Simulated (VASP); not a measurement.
VASP runs on CuI (space group P-3m1) share one base input (LDA (Ceperley-Alder, Perdew-Zunger), plane waves, VASP's LDA PAW potentials (set 64)) and change the settings named in each case.

**KPOINTS**
```
Automatic mesh
0
Gamma
8 8 4
0 0 0
```

**INCAR**
```
ISIF = 2   # forces and stress, cell fixed
PREC = Accurate
LREAL = .FALSE.
LASPH = .TRUE.   # aspherical one-centre terms
ISMEAR = 0
LWAVE = .FALSE.
LMAXMIX = 4
EDIFF = 1E-6
ALGO = Normal   # blocked Davidson
LCHARG = .FALSE.
NELM = 100   # most electronic steps
ENCUT = 300   # plane-wave cut-off (eV)
SYSTEM = CuI
SIGMA = 0.01   # width (eV)
```

### POSCAR
```
CuI
1
    4.1286200000     0.0000000000     0.0000000000
   -2.0643100000     3.5754900000     0.0000000000
    0.0000000000     0.0000000000     7.4781100000
Cu I
2 2
Direct
  0.6666670000   0.3333330000   0.5899500000
  0.3333330000   0.6666670000   0.4100500000
  0.3333330000   0.6666670000   0.7547500000
  0.6666670000   0.3333330000   0.2452500000
```

POTCAR, in this order: Cu I (LDA.64 set). Program: vasp_std.

```tsv
change	E (eV/atom)	P (GPa)
base run	-3.4737	-3.97
GGA = PS, POTCAR Cu I (PBE.64 set)	-3.1678	-2.13
GGA_COMPAT = .FALSE., LNONCOLLINEAR = .TRUE., LSORBIT = .TRUE., MAGMOM = 0.0 0.0 0.0 0.0 0.0 0.0 0.0 0.0 0.0 0.0 0.0 0.0, program vasp_ncl	-3.5439	-3.80
KPOINTS 2×2×1 Γ-centred mesh	-3.2325	-1.16
LDAU = .TRUE., LDAUJ = 0 0, LDAUL = 2 -1, LDAUTYPE = 2, LDAUU = 8.0 0	-2.4468	-3.27
```
 Energies of different potentials or functionals have different zeros. At this cut-off the stress carries a Pulay error, which pulls relaxed volumes low.

The structure comes from a computed database's CuI entry (P-3m1); how it stands against other phases isn't given here. The cell was not relaxed at this level.
